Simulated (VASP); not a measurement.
Relaxed, unreconstructed slabs of Fe (bcc). Level of theory: PBE GGA, VASP's PBE PAW potentials (set 64) (plane waves; VASP).

Slab and bulk use different k-meshes, so the surface energy is good to a few per cent at best.

Q: Order the faces (211) [8 atoms], (110) [7 atoms], (111) [12 atoms], (100) [8 atoms] by surface energy, lowest first.

A: (110) [7 atoms] (2.44 J/m²), (100) [8 atoms] (2.53 J/m²), (211) [8 atoms] (2.61 J/m²), (111) [12 atoms] (2.72 J/m²)

Q: And what are their work functions?

A: (211) [8 atoms] 4.10 eV, (110) [7 atoms] 4.75 eV, (111) [12 atoms] 3.89 eV, (100) [8 atoms] 3.91 eV.

Runs of the series that failed, ran out of time, didn't relax or are held back are left out, and each face is given by its thickest slab.

The cell is a thin slab with vacuum, built from Fe (bcc).
